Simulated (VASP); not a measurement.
Set up this calculation in VASP 6.6.1, as the native input.

```yaml
Task: single point
Functional: r2SCAN
Potentials_or_basis: VASP PAW PBE potentials, release 64 (Sr_sv, Se, Br)
Cutoff: 520 eV
k_mesh: 4 × 4 × 3, shifted
Occupations: gaussian, width 0.2178 eV
Spin: no spin polarisation
Dipole_correction: no
Further_INCAR_settings: ALGO = Normal; EDIFF = 1e-07
```

SrSeBr:

```
CELL_PARAMETERS angstrom
4.46910 0.06973 0.06371
0.06973 4.47062 -0.03590
0.10745 -0.06054 7.78615
ATOMIC_POSITIONS crystal
Sr 0.24202 0.27485 0.17231
Sr 0.75979 0.67582 0.84135
Se 0.75318 0.24191 0.03100
Se 0.30117 0.75930 0.01219
Br 0.20386 0.13952 0.64732
Br 0.79302 0.80222 0.33259
```

The cell was built by a generator and needn't be a form met in nature.

One way to write it, as run:

POSCAR

```
SrSeBr
1.0
    4.4690951000      0.0697289900      0.0637148100
    0.0697289900      4.4706185800     -0.0359017300
    0.1074471300     -0.0605433200      7.7861533200
Sr Se Br
2 2 2
Direct
    0.2420220000      0.2748450000      0.1723090000
    0.7597940000      0.6758210000      0.8413550000
    0.7531820000      0.2419150000      0.0310010000
    0.3011660000      0.7592960000      0.0121900000
    0.2038580000      0.1395240000      0.6473180000
    0.7930220000      0.8022230000      0.3325930000
```

INCAR.step1

```
SYSTEM = SrSeBr
  PREC = Accurate
  ENCUT = 520
  ISMEAR = -5
  SIGMA = 0.2178
  LREAL = .False.
  LASPH = .True.
  NELM = 100
  GGA = PE
  ALGO = Normal
  EDIFF = 1E-4
  LWAVE = .True.
  LCHARG = .False.
```

INCAR.step2

```
SYSTEM = SrSeBr
  PREC = Accurate
  ENCUT = 520
  EDIFF = 1E-7
  ISMEAR = 0
  SIGMA = 0.2178
  LREAL = .False.
  LASPH = .True.
  NELM = 100
  ALGO = Normal
  ISIF = 2
  LWAVE = .False.
  LCHARG = .False.
  METAGGA = R2SCAN
  LMIXTAU = .True.
  LORBIT = 10
  ISTART = 1
```

KPOINTS

```
Automatic mesh
0
Gamma
  4 4 3
  0 0.5 0
```

Potentials or basis: VASP PAW PBE potentials, release 64 (Sr_sv, Se, Br).

Launch:

```bash
$ cat potpaw_PBE.64/Sr_sv/POTCAR potpaw_PBE.64/Se/POTCAR potpaw_PBE.64/Br/POTCAR > POTCAR
$ cp INCAR.step1 INCAR
$ mpirun -np 1 vasp_std > vasp.out
$ cp INCAR.step2 INCAR
$ mpirun -np 1 vasp_std > vasp.out
```

Results of the run:

- Pressure: 24.3 GPa
- Largest force: 8.664 eV/Å
- Band gap on the k mesh: none (metal or under the smearing width)
- Valence electrons inside the program's atomic spheres: Sr 8.47, 8.38; Se 4.12, 4.11; Br 4.89, 4.90

Caveat: so large a pressure means that the cell lies far from this level's equilibrium, or that cutoff or potentials fall short; the potentials were made for another functional, which shifts forces and pressure; tetrahedron occupations give inexact forces and stress in metals.

Wall time 4.3 min on 1 thread of Intel(R) Xeon(R) Platinum 8488C (Sapphire Rapids) (shared host), peak memory 0.34 GiB.
